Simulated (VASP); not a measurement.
Level of theory: PBE GGA, VASP's PBE PAW potentials (set 64) (plane waves; VASP).

VASP input:

**KPOINTS**
```
Automatic mesh
0
Gamma
6 6 6
0 0 0
```

**INCAR**
```
SYSTEM = TlCl
PREC = Accurate
ENCUT = 400
EDIFF = 1E-6
NELM = 100
ALGO = Normal
LREAL = .FALSE.
LASPH = .TRUE.
ISMEAR = 0
SIGMA = 0.05
GGA = PE
LMAXMIX = 4
LWAVE = .FALSE.
LCHARG = .FALSE.
IBRION = 2
ISIF = 3
NSW = 60
EDIFFG = -0.01
```

### POSCAR
```
TlCl
1
    3.8905674438     0.0000000000    -0.0000000000
   -0.0000000000     3.8905674438     0.0000000000
   -0.0000000000    -0.0000000000     3.8905674438
Tl Cl
1 1
Direct
  0.0000000000   0.0000000000   0.0000000000
  0.5000000000   0.5000000000   0.5000000000
```

POTCAR, in this order: Tl_d Cl (PBE.64 set). Program: vasp_std.

The resulting files:

File OSZICAR:
```
       N       E                     dE             d eps       ncg     rms          rms(c)
DAV:   1     0.838658158840E+02    0.83866E+02   -0.89793E+03   592   0.101E+03
DAV:   2    -0.319502526239E+01   -0.87061E+02   -0.83101E+02   698   0.222E+02
DAV:   3    -0.643674295964E+01   -0.32417E+01   -0.32359E+01   578   0.403E+01
DAV:   4    -0.646106787597E+01   -0.24325E-01   -0.24324E-01   686   0.425E+00
DAV:   5    -0.646137528426E+01   -0.30741E-03   -0.30741E-03   656   0.455E-01    0.303E+00
DAV:   6    -0.604744276404E+01    0.41393E+00   -0.82357E-01   644   0.522E+00    0.199E+00
DAV:   7    -0.601674937845E+01    0.30693E-01   -0.16286E-01   590   0.206E+00    0.123E+00
DAV:   8    -0.601567152469E+01    0.10779E-02   -0.23759E-02   614   0.117E+00    0.202E-01
DAV:   9    -0.601526558272E+01    0.40594E-03   -0.24464E-03   670   0.275E-01    0.108E-01
DAV:  10    -0.601550047925E+01   -0.23490E-03   -0.53662E-04   602   0.137E-01    0.328E-02
DAV:  11    -0.601549585192E+01    0.46273E-05   -0.22049E-05   668   0.356E-02    0.106E-02
DAV:  12    -0.601549634381E+01   -0.49189E-06   -0.32112E-06   582   0.140E-02
   1 F= -.60154963E+01 E0= -.60154963E+01  d E =-.601550E+01
       N       E                     dE             d eps       ncg     rms          rms(c)
DAV:   1    -0.601636230494E+01   -0.86645E-03   -0.15909E-02   560   0.108E+00    0.172E-01
DAV:   2    -0.601563761876E+01    0.72469E-03   -0.15472E-03   560   0.305E-01    0.516E-02
DAV:   3    -0.601554030479E+01    0.97314E-04   -0.35040E-04   560   0.153E-01    0.393E-02
DAV:   4    -0.601553349321E+01    0.68116E-05   -0.11264E-05   660   0.260E-02    0.107E-02
DAV:   5    -0.601553243987E+01    0.10533E-05   -0.20153E-06   368   0.980E-03    0.214E-03
DAV:   6    -0.601553229032E+01    0.14955E-06   -0.21407E-07   280   0.372E-03
   2 F= -.60155323E+01 E0= -.60155323E+01  d E =-.359465E-04
```

OUTCAR:
```
------------------------ aborting loop because EDIFF is reached ----------------------------------------
  FORCE on cell =-STRESS in cart. coord.  units (eV):
  Direction    XX          YY          ZZ          XY          YZ          ZX
  --------------------------------------------------------------------------------------
  Total        0.0087069      0.0087069      0.0087069      0.0000000      0.0000000     -0.0000000
  in kB        0.2363914      0.2363914      0.2363914      0.0000000      0.0000000     -0.0000000
  external PRESSURE =       0.2363914 kB  Pullay stress =       0.0000000 kB
  volume of cell :       59.01
      direct lattice vectors                 reciprocal lattice vectors
     3.893262525  0.000000000 -0.000000000     0.256853987  0.000000000  0.000000000
     0.000000000  3.893262525  0.000000000     0.000000000  0.256853987  0.000000000
    -0.000000000 -0.000000000  3.893262525     0.000000000  0.000000000  0.256853987
  FREE ENERGIE OF THE ION-ELECTRON SYSTEM (eV)
  ---------------------------------------------------
  free  energy   TOTEN  =        -6.0155322903 eV

  energy  without entropy=       -6.0155322903  energy(sigma->0) =       -6.01553229

 reached required accuracy - stopping structural energy minimisation
```
(Selected blocks of OUTCAR.)

CONTCAR:
```
TlCl
   1.00000000000000
     3.8932625248331769    0.0000000000000000   -0.0000000000000000
     0.0000000000000000    3.8932625248331769    0.0000000000000000
    -0.0000000000000000   -0.0000000000000000    3.8932625248331769
  Tl              Cl
     1     1
Direct
     0.0000000000000000    0.0000000000000000    0.0000000000000000
     0.5000000000000000    0.5000000000000000    0.5000000000000000
```

The compound is TlCl in the CsCl type structure. This run relaxes it. Symmetry was kept, so distortions that lower it aren't found. The start is the result of an earlier pass.
